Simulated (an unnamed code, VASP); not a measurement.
# TiTeSe in two plane-wave programs, part 2 of 2

Wanted: the spread between two codes on one cell, functional and k mesh. The cell is taken from a series of runs on this material, whose earlier steps may have relaxed, scaled, displaced or heated it; both programs get it as it stands.

VASP 6.6.1 and the unnamed code.

So far: Set-up; the unnamed code: zone-centre phonons, PBEsol.

### 3. VASP: zone-centre phonons, PBEsol

Level of this step: PBEsol, no spin polarisation; plane waves and PAW (Ti_sv, Se, Te) (VASP).

The same cell, functional, mesh and smearing now go to VASP, with its own data sets.

Lines of VASP's logs that name or quote its potential files are left out.

Contents of INCAR:

```
SYSTEM = TiTeSe
PREC = Accurate
ENCUT = 500
EDIFF = 1E-08
NELM = 120
ISMEAR = 1
SIGMA = 0.2
LREAL = .FALSE.
ALGO = Normal
GGA = PS
NBANDS = 18
LASPH = .TRUE.
LORBIT = 11
LWAVE = .FALSE.
LCHARG = .FALSE.
ISIF = 2
IBRION = 8
GGA_COMPAT = .FALSE.
NELMDL = -8
KPAR = 2
```

Contents of POSCAR:

```
TiTeSe
1.0
    3.5700281122      0.0000000000      0.0000000000
   -1.7850140561      3.0917350374      0.0000000000
    0.0000000000      0.0000000000     30.0000000000
Ti Se Te
1 1 1
Direct
    0.0000000000      0.0000000000      0.3369553401
    0.3333333333      0.6666666667      0.3845335549
    0.6666666667      0.3333333333      0.2751777716
```

Contents of KPOINTS:

```
Automatic mesh
0
Gamma
15 15 1
0 0 0
```

The projector-augmented-wave data sets are Ti_sv, Se and Te (PBE family, release 64).

Command:

```sh
$ mpirun -np 2 vasp_std
```

Numbers of over 12 decimals in the logs are rounded to 6 here.

Log:

```text
[banner, memory and clock lines left out]
running    2 mpi-ranks, on    1 nodes
 distrk:  each k-point on    1 cores,    2 groups
 distr:  one band on    1 cores,    1 groups

 POSCAR found type information on POSCAR TiSeTe
 POSCAR found :  3 types and       3 ions
|                                                                             |
|               ----> ADVICE to this user running VASP <----                  |
|                                                                             |
|     You enforced a specific xc type in the INCAR file but a different       |
|     [... a line on the potential file left out ...]
|     I HOPE YOU KNOW WHAT YOU ARE DOING!                                     |
|                                                                             |

 LDA part: xc-table for (Slater+PW92), standard interpolation
 POSCAR, INCAR and KPOINTS ok, starting setup
 FFT: planning ... GRIDC
 FFT: planning ... GRID_SOFT
 FFT: planning ... GRID
 WAVECAR not read
 entering main loop
       N       E                     dE             d eps       ncg     rms          rms(c)
DAV:   1     0.160231343388E+03    0.16023E+03   -0.10164E+04  1196   0.958E+02
DAV:   2     0.145351654245E+01   -0.15878E+03   -0.15576E+03  1296   0.231E+02
DAV:   3    -0.197860909652E+02   -0.21240E+02   -0.21123E+02  1760   0.778E+01
DAV:   4    -0.208548422479E+02   -0.10688E+01   -0.10644E+01  1342   0.171E+01
DAV:   5    -0.209535054219E+02   -0.98663E-01   -0.98618E-01  1546   0.415E+00
DAV:   6    -0.209543470675E+02   -0.84165E-03   -0.84157E-03  1352   0.500E-01
DAV:   7    -0.209543741083E+02   -0.27041E-04   -0.27040E-04  1524   0.780E-02
DAV:   8    -0.209543743079E+02   -0.19957E-06   -0.19939E-06  1408   0.779E-03    0.128E+01
DAV:   9    -0.201191163594E+02    0.83526E+00   -0.32943E+01  1198   0.413E+01    0.117E+01
DAV:  10    -0.189201563911E+02    0.11990E+01   -0.27908E+01  1328   0.349E+01    0.586E+00
DAV:  11    -0.184594182677E+02    0.46074E+00   -0.17563E+00  1108   0.101E+01    0.194E+00
DAV:  12    -0.184465460561E+02    0.12872E-01   -0.51676E-01  1416   0.478E+00    0.140E+00
DAV:  13    -0.184291001930E+02    0.17446E-01   -0.15175E-01  1218   0.312E+00    0.549E-01
DAV:  14    -0.184279626526E+02    0.11375E-02   -0.14442E-02  1076   0.103E+00    0.259E-01
[...]
DAV:  26    -0.184281820810E+02   -0.93503E-05   -0.50383E-07  1138   0.409E-03    0.959E-04
DAV:  27    -0.184281839844E+02   -0.19034E-05   -0.30616E-08  1182   0.116E-03    0.589E-04
DAV:  28    -0.184281855568E+02   -0.15725E-05   -0.22883E-08  1038   0.681E-04    0.344E-04
DAV:  29    -0.184281864164E+02   -0.85955E-06   -0.17629E-08  1044   0.692E-04    0.184E-04
DAV:  30    -0.184281866666E+02   -0.25026E-06   -0.21236E-09   948   0.217E-04    0.214E-04
DAV:  31    -0.184281867356E+02   -0.68923E-07    0.11593E-10   802   0.135E-04    0.652E-05
DAV:  32    -0.184281867693E+02   -0.33768E-07    0.31920E-10   756   0.918E-05    0.366E-05
DAV:  33    -0.184281867779E+02   -0.85602E-08    0.61425E-10   630   0.411E-05
   1 F= -.18428187E+02 E0= -.18428439E+02  d E =0.757684E-03
 Linear response reoptimize wavefunctions to high precision
DAV:   1    -0.184281867820E+02   -0.41200E-08    0.63733E-10   794   0.274E-05
DAV:   2    -0.184281867820E+02    0.47294E-10    0.64674E-10   616   0.118E-05
 Linear response DOF=           6
 Linear response progress:
  Degree of freedom:   1/  6
       N       E                     dE             d eps       ncg     rms          rms(c)
RMM:   1    -0.725636819619E+00   -0.72564E+00    0.12300E+01  4069   0.135E+02
RMM:   2    -0.685416446737E+00    0.40220E-01   -0.42990E-01  7139   0.525E+00    0.212E-01
RMM:   3    -0.682691168546E+00    0.27253E-02   -0.24984E-02  8102   0.114E+00    0.106E-01
RMM:   4    -0.682872084677E+00   -0.18092E-03   -0.15449E-02  9963   0.527E-01    0.333E-02
[...]
RMM:   8    -0.741643460791E+00   -0.41954E-04   -0.23432E-05  2446   0.216E-02    0.261E-03
RMM:   9    -0.741610038126E+00    0.33423E-04   -0.92317E-06  2422   0.108E-02    0.165E-03
RMM:  10    -0.741647204736E+00   -0.37167E-04   -0.35830E-06  2335   0.546E-03    0.632E-04
RMM:  11    -0.741638120382E+00    0.90844E-05   -0.27557E-06  2433   0.311E-03    0.163E-04
RMM:  12    -0.741639032198E+00   -0.91182E-06   -0.12708E-06  2491   0.184E-03    0.136E-04
RMM:  13    -0.741643786112E+00   -0.47539E-05   -0.85487E-07  2225   0.133E-03    0.198E-04
RMM:  14    -0.741640505742E+00    0.32804E-05   -0.96989E-07  2319   0.909E-04    0.544E-05
RMM:  15    -0.741640694197E+00   -0.18845E-06   -0.58329E-07  2276   0.681E-04    0.482E-05
RMM:  16    -0.741641846870E+00   -0.11527E-05   -0.69746E-07  2367   0.508E-04    0.280E-05
RMM:  17    -0.741641785783E+00    0.61087E-07   -0.53609E-07  2423   0.401E-04    0.190E-05
RMM:  18    -0.741641809010E+00   -0.23227E-07   -0.41295E-07  2315   0.342E-04    0.603E-06
RMM:  19    -0.741641837671E+00   -0.28661E-07   -0.32921E-07  2457   0.277E-04    0.435E-06
RMM:  20    -0.741641955125E+00   -0.11745E-06   -0.19466E-07  2520   0.234E-04    0.654E-06
RMM:  21    -0.741641967869E+00   -0.12744E-07   -0.56198E-07  2576   0.204E-04    0.104E-05
[...]
RMM:  25    -0.741641927055E+00   -0.12417E-07   -0.63721E-07  2245   0.140E-04    0.193E-05
[...]
RMM:   9    -0.774292500887E-01   -0.16970E-05    0.39953E-07 10771   0.242E-03    0.286E-04
RMM:  10    -0.774296697643E-01   -0.41968E-06    0.40454E-07 10808   0.116E-03    0.139E-04
RMM:  11    -0.774299410382E-01   -0.27127E-06    0.14205E-07 10889   0.613E-04    0.431E-05
RMM:  12    -0.774298718636E-01    0.69175E-07    0.55651E-08 10915   0.332E-04    0.175E-05
RMM:  13    -0.774298521684E-01    0.19695E-07   -0.59207E-08 10911   0.185E-04    0.106E-05
RMM:  14    -0.774298607599E-01   -0.85915E-08   -0.38833E-08 10937   0.105E-04    0.918E-06
 first order change of Fermi-energy   0.32525E-03
 force on displaced ion       2 direction 1 :  -4.848   0.000   0.001
 Linear response progress:
  Degree of freedom:   4/  6
       N       E                     dE             d eps       ncg     rms          rms(c)
RMM:   1    -0.125607928802E+00   -0.12561E+00    0.30490E-02  2328   0.158E+00
RMM:   2    -0.121267190268E+00    0.43407E-02   -0.46862E-03  1996   0.356E-01    0.143E-01
RMM:   3    -0.121501983523E+00   -0.23479E-03   -0.13147E-03  1828   0.262E-01    0.152E-01
RMM:   4    -0.121296238875E+00    0.20574E-03   -0.47476E-04  1868   0.181E-01    0.607E-02
RMM:   5    -0.121431070254E+00   -0.13483E-03   -0.23731E-04  2249   0.746E-02    0.164E-02
RMM:   6    -0.121439726015E+00   -0.86558E-05   -0.55983E-05  2385   0.360E-02    0.135E-02
RMM:   7    -0.121419067592E+00    0.20658E-04   -0.10615E-05  2109   0.201E-02    0.314E-03
RMM:   8    -0.121418105387E+00    0.96220E-06   -0.35925E-06  2385   0.873E-03    0.136E-03
RMM:   9    -0.121418377602E+00   -0.27221E-06    0.27920E-07  2419   0.386E-03    0.107E-03
RMM:  10    -0.121418539438E+00   -0.16184E-06   -0.10116E-06  2277   0.245E-03    0.414E-04
RMM:  11    -0.121418724194E+00   -0.18476E-06    0.91188E-07  2460   0.120E-03    0.173E-04
RMM:  12    -0.121418424931E+00    0.29926E-06    0.63138E-08  2219   0.705E-04    0.115E-04
RMM:  13    -0.121418348820E+00    0.76111E-07    0.15035E-07  2476   0.380E-04    0.301E-05
RMM:  14    -0.121418322679E+00    0.26141E-07    0.11388E-07  2379   0.209E-04    0.333E-05
RMM:  15    -0.121418298044E+00    0.24634E-07    0.89410E-08  2255   0.157E-04    0.239E-05
RMM:  16    -0.121418336925E+00   -0.38881E-07    0.86791E-08  2445   0.854E-05    0.208E-05
RMM:  17    -0.121418354425E+00   -0.17500E-07    0.59670E-08  2441   0.495E-05    0.917E-06
RMM:  18    -0.121418381042E+00   -0.26617E-07    0.28496E-08  2302   0.355E-05    0.489E-06
RMM:  19    -0.121418395905E+00   -0.14863E-07    0.16055E-08  2399   0.199E-05    0.624E-06
RMM:  20    -0.121418403218E+00   -0.73124E-08    0.72162E-09  2320   0.133E-05    0.123E-06
 first order change of Fermi-energy  -0.65767E+00
 force on displaced ion       2 direction 3 :  -0.000   0.000  -8.208
 Linear response progress:
  Degree of freedom:   5/  6
       N       E                     dE             d eps       ncg     rms          rms(c)
RMM:   1    -0.403533988963E-01   -0.40353E-01   -0.47431E-03  9718   0.940E-01
RMM:   2    -0.384188993223E-01    0.19345E-02   -0.36113E-03  8381   0.302E-01    0.698E-02
RMM:   3    -0.385738921748E-01   -0.15499E-03   -0.76875E-04  9463   0.111E-01    0.391E-02
RMM:   4    -0.386274611106E-01   -0.53569E-04   -0.13522E-04 10108   0.435E-02    0.281E-02
RMM:   5    -0.387191982090E-01   -0.91737E-04   -0.32762E-05  9006   0.285E-02    0.292E-03
RMM:   6    -0.387132116515E-01    0.59866E-05   -0.10330E-05  9843   0.124E-02    0.203E-03
RMM:   7    -0.387111723628E-01    0.20393E-05   -0.24981E-06  9681   0.646E-03    0.161E-03
RMM:   8    -0.387096555933E-01    0.15168E-05   -0.76031E-08  9787   0.336E-03    0.436E-04
RMM:   9    -0.387094299682E-01    0.22563E-06   -0.11892E-06 10801   0.159E-03    0.163E-04
RMM:  10    -0.387094336393E-01   -0.36710E-08    0.74014E-07 10944   0.711E-04    0.774E-05
RMM:  11    -0.387095325974E-01   -0.98958E-07   -0.16927E-07 10795   0.376E-04    0.241E-05
RMM:  12    -0.387095341662E-01   -0.15688E-08    0.38336E-07 10920   0.201E-04    0.133E-05
RMM:  13    -0.387095637904E-01   -0.29624E-07   -0.65906E-08 10933   0.112E-04    0.312E-06
RMM:  14    -0.387095591622E-01    0.46282E-08    0.10667E-07 10908   0.603E-05    0.167E-06
RMM:  15    -0.387095618407E-01   -0.26786E-08   -0.26918E-08 11035   0.340E-05    0.127E-06
 first order change of Fermi-energy   0.35356E-03
 force on displaced ion       3 direction 1 :  -2.720   0.000  -0.001
 Linear response progress:
  Degree of freedom:   6/  6
       N       E                     dE             d eps       ncg     rms          rms(c)
RMM:   1    -0.873237378204E-01   -0.87324E-01    0.25755E-02  2274   0.122E+00
RMM:   2    -0.851077801883E-01    0.22160E-02   -0.49345E-03  2024   0.349E-01    0.120E-01
RMM:   3    -0.852475308765E-01   -0.13975E-03   -0.99405E-04  1975   0.187E-01    0.986E-02
RMM:   4    -0.852446787190E-01    0.28522E-05   -0.35425E-04  1998   0.137E-01    0.613E-02
RMM:   5    -0.852484808608E-01   -0.38021E-05   -0.12040E-04  2028   0.709E-02    0.482E-02
RMM:   6    -0.853011036995E-01   -0.52623E-04   -0.53330E-05  2021   0.552E-02    0.109E-02
RMM:   7    -0.852997527655E-01    0.13509E-05   -0.22519E-05  2319   0.264E-02    0.650E-03
RMM:   8    -0.853002906314E-01   -0.53787E-06   -0.45764E-06  2416   0.133E-02    0.273E-03
RMM:   9    -0.853006096584E-01   -0.31903E-06   -0.94479E-06  2426   0.569E-03    0.277E-03
RMM:  10    -0.853001705456E-01    0.43911E-06   -0.28704E-06  2467   0.292E-03    0.411E-03
RMM:  11    -0.853017577551E-01   -0.15872E-05   -0.16369E-06  2168   0.250E-03    0.160E-03
RMM:  12    -0.853029920901E-01   -0.12343E-05   -0.11779E-06  2186   0.169E-03    0.292E-04
RMM:  13    -0.853037206103E-01   -0.72852E-06   -0.62796E-07  2309   0.732E-04    0.339E-04
RMM:  14    -0.853044993542E-01   -0.77874E-06   -0.29657E-07  2232   0.456E-04    0.303E-04
RMM:  15    -0.853045750164E-01   -0.75662E-07   -0.55617E-07  2255   0.273E-04    0.115E-04
RMM:  16    -0.853046909458E-01   -0.11593E-06   -0.20855E-07  2295   0.160E-04    0.776E-05
RMM:  17    -0.853049305722E-01   -0.23963E-06   -0.23368E-07  2186   0.167E-04    0.297E-05
RMM:  18    -0.853049387280E-01   -0.81558E-08   -0.21011E-07  2349   0.642E-05    0.193E-05
RMM:  19    -0.853049561700E-01   -0.17442E-07   -0.87761E-08  2449   0.377E-05    0.122E-05
RMM:  20    -0.853049480898E-01    0.80803E-08   -0.67225E-08  2245   0.285E-05    0.483E-06
 first order change of Fermi-energy  -0.79706E+00
 force on displaced ion       3 direction 3 :  -0.000   0.000  -8.269
 Linear response finished
```

Hardware: 2 MPI ranks of Intel Xeon 6975P-C (Granite Rapids), shared host.

From OUTCAR (step 3):

```text
ion  position               nearest neighbor table
   1  0.000  0.000  0.337-   2 2.51   2 2.51   2 2.51   3 2.77   3 2.77   3 2.77
   2  0.333  0.667  0.385-   1 2.51   1 2.51   1 2.51
   3  0.667  0.333  0.275-   1 2.77   1 2.77   1 2.77

  LATTYP: Found a hexagonal cell.
 ALAT       =     3.5700281122
 C/A-ratio  =     8.4032951722

 Subroutine GETGRP returns: Found  6 space group operations
 (whereof  6 operations were pure point group operations)

The static configuration has the point symmetry C_3v.

 Found     27 irreducible k-points:

   k-points           NKPTS =     27   k-points in BZ     NKDIM =     27   number of bands    NBANDS=     18

   dimension x,y,z NGX =    28 NGY =   28 NGZ =  224
   dimension x,y,z NGXF=    56 NGYF=   56 NGZF=  448

   ENCUT  =  500.0 eV  36.75 Ry    6.06 a.u.   6.51  6.51 54.70*2*pi/ulx,y,z

   NELECT =      24.0000    total number of electrons

 k-points in reciprocal lattice and weights: Automatic mesh
   0.00000000  0.00000000  0.00000000       0.004
   0.06666667  0.00000000  0.00000000       0.027
   0.13333333  0.00000000  0.00000000       0.027
   0.20000000 -0.00000000  0.00000000       0.027
   0.26666667  0.00000000  0.00000000       0.027
   0.33333333  0.00000000  0.00000000       0.027
   0.40000000 -0.00000000  0.00000000       0.027
   0.46666667 -0.00000000  0.00000000       0.027
   0.06666667  0.06666667  0.00000000       0.027
[...]
0.33333333  0.26666667  0.00000000       0.053
   0.33333333  0.33333333  0.00000000       0.009

 average (electrostatic) potential at core
       1 -83.8410       2 -60.5437       3 -96.4733

  Total        0.0459044      0.0459044      0.0666521      0.0000000      0.0000000      0.0000000
  in kB        0.2221108      0.2221108      0.3224995      0.0000000      0.0000000      0.0000000
  external PRESSURE =       0.2555737 kB  Pullay stress =       0.0000000 kB

  energy-cutoff  :      500.00
  volume of cell :      331.13
      direct lattice vectors                 reciprocal lattice vectors
     3.570028112  0.000000000  0.000000000     0.280109839  0.161721491  0.000000000
    -1.785014056  3.091735037  0.000000000     0.000000000  0.323442982  0.000000000
     0.000000000  0.000000000 30.000000000     0.000000000  0.000000000  0.033333333

 POSITION                                       TOTAL-FORCE (eV/Angst)
 -----------------------------------------------------------------------------------
      0.00000      0.00000     10.10866        -0.000000      0.000000     -0.001812
     -0.00000      2.06116     11.53601         0.000000     -0.000000      0.024939
      1.78501      1.03058      8.25533        -0.000000      0.000000     -0.023126
 -----------------------------------------------------------------------------------
    total drift:                                0.000000     -0.000000      0.000399

 Eigenvectors and eigenvalues of the dynamical matrix
 ----------------------------------------------------

   1 f  =    9.529003 THz    59.872489 2PiTHz  317.853314 cm-1    39.408771 meV
             X         Y         Z           dx          dy          dz
      0.000000  0.000000 10.108660    -0.000000    0.000000    0.892614
     -0.000000  2.061157 11.536007    -0.000000   -0.000000   -0.373625
      1.785014  1.030578  8.255333     0.000000   -0.000000   -0.252279

   2 f  =    6.150949 THz    38.647554 2PiTHz  205.173581 cm-1    25.438270 meV
             X         Y         Z           dx          dy          dz
      0.000000  0.000000 10.108660    -0.000034    0.836988   -0.000000
     -0.000000  2.061157 11.536007     0.000022   -0.539923    0.000000
      1.785014  1.030578  8.255333     0.000004   -0.089071    0.000000

   3 f  =    6.150949 THz    38.647554 2PiTHz  205.173581 cm-1    25.438270 meV
             X         Y         Z           dx          dy          dz
      0.000000  0.000000 10.108660     0.836988    0.000034    0.000000
     -0.000000  2.061157 11.536007    -0.539923   -0.000022   -0.000000
      1.785014  1.030578  8.255333    -0.089071   -0.000004    0.000000

   4 f  =    4.810912 THz    30.227852 2PiTHz  160.474755 cm-1    19.896325 meV
             X         Y         Z           dx          dy          dz
      0.000000  0.000000 10.108660    -0.000000   -0.000000   -0.124112
     -0.000000  2.061157 11.536007    -0.000000   -0.000000   -0.741632
      1.785014  1.030578  8.255333     0.000000    0.000000    0.659225

   5 f  =    3.160593 THz    19.858592 2PiTHz  105.426036 cm-1    13.071157 meV
             X         Y         Z           dx          dy          dz
      0.000000  0.000000 10.108660    -0.000001   -0.332335    0.000000
     -0.000000  2.061157 11.536007    -0.000001   -0.630851   -0.000000
      1.785014  1.030578  8.255333     0.000002    0.701128   -0.000000

   6 f  =    3.160593 THz    19.858592 2PiTHz  105.426036 cm-1    13.071157 meV
             X         Y         Z           dx          dy          dz
      0.000000  0.000000 10.108660     0.332335   -0.000001    0.000000
     -0.000000  2.061157 11.536007     0.630851   -0.000001   -0.000000
      1.785014  1.030578  8.255333    -0.701128    0.000002    0.000000

   7 f/i=    0.004065 THz     0.025544 2PiTHz    0.135610 cm-1     0.016814 meV
             X         Y         Z           dx          dy          dz
      0.000000  0.000000 10.108660    -0.000000   -0.000000    0.433402
     -0.000000  2.061157 11.536007    -0.000000   -0.000000    0.557123
      1.785014  1.030578  8.255333    -0.000000   -0.000000    0.708362

   8 f/i=    0.005561 THz     0.034944 2PiTHz    0.185511 cm-1     0.023000 meV
             X         Y         Z           dx          dy          dz
      0.000000  0.000000 10.108660     0.006631    0.434695    0.000000
     -0.000000  2.061157 11.536007     0.008499    0.557170    0.000000
      1.785014  1.030578  8.255333     0.010790    0.707368    0.000000

   9 f/i=    0.005561 THz     0.034944 2PiTHz    0.185511 cm-1     0.023000 meV
             X         Y         Z           dx          dy          dz
      0.000000  0.000000 10.108660    -0.434695    0.006631   -0.000000
     -0.000000  2.061157 11.536007    -0.557170    0.008499   -0.000000
      1.785014  1.030578  8.255333    -0.707368    0.010790   -0.000000

 ELASTIC MODULI CONTR FROM IONIC RELAXATION (kBar)
 Direction    XX          YY          ZZ          XY          YZ          ZX
 --------------------------------------------------------------------------------
 XX         -84.2966    -55.8011   -126.3408      0.0000     39.8465     -0.0000
 YY         -55.8011    -84.2966   -126.3408     -0.0000    -39.8465      0.0000
 ZZ        -126.3408   -126.3408   -246.6125      0.0000     -0.0000     -0.0000
 XY           0.0000     -0.0000      0.0000    -14.2478     -0.0000     36.0330
 YZ          39.8465    -39.8465     -0.0000     -0.0000   -123.0958      0.0000
 ZX          -0.0000      0.0000     -0.0000     36.0330      0.0000    -96.3504
 --------------------------------------------------------------------------------
```

This run has no spin polarisation, so a moment on Ti, if there is one, isn't seen.

### 4. Comparison

Known differences besides the potentials themselves: the unnamed code cuts the interaction across the vacuum, VASP repeats the sheet without a dipole correction; the data sets hold 44 valence electrons in the unnamed code (on its PAW soft_1 files) and 24 in VASP; the cutoff is 420 eV in the unnamed code and 500 eV in VASP; the unnamed code makes its cores anew for this functional, VASP keeps those of its PBE data sets. Total energies have different zeros and are not compared.

Both answers:

```csv
quantity,unnamed code,VASP,difference
optical mode 1 to 2 (cm⁻¹),105.3,105.4,-0.10 %
optical mode 3 (cm⁻¹),160.3,160.5,-0.08 %
optical mode 4 to 5 (cm⁻¹),204.4,205.2,-0.35 %
optical mode 6 (cm⁻¹),316.9,317.9,-0.30 %
```

Modes are paired by rising frequency, not by their patterns, so a pair may set unlike modes beside each other; they are those without the splitting of longitudinal modes. Where the cell holds vacuum, a pressure given here is an average over it and none of the material.

### 5. What came out

| Item | Value |
| --- | --- |
| r.m.s. difference of the optical zone-centre modes, each program's sorted by frequency (zone-centre phonons, PBEsol) | 0.58 cm⁻¹ |

What this shows: The r.m.s. difference of the optical zone-centre modes, each program's sorted by frequency is 0.58 cm⁻¹ (zone-centre phonons, PBEsol). The data sets hold unlike numbers of valence electrons (44 in the unnamed code and 24 in VASP), so part of the differences may come from the potentials. How closely two codes agree says nothing of how well the functional describes the real material.

[Lines on the potential files, build, host, timing and source positions are cut from VASP's logs without a mark.]

[Logs are printed without paths, hosts, clocks, repeated set-up lines and the standing remarks that a program may print on its own settings, such as how far it seeks lower states.]

[Hosts, paths, dates, database ids (printed as entryN), source tags and the programs' standing remarks are cut or masked in the printed files.]

[VASP runs that did not converge can be left out without a line of their own.]
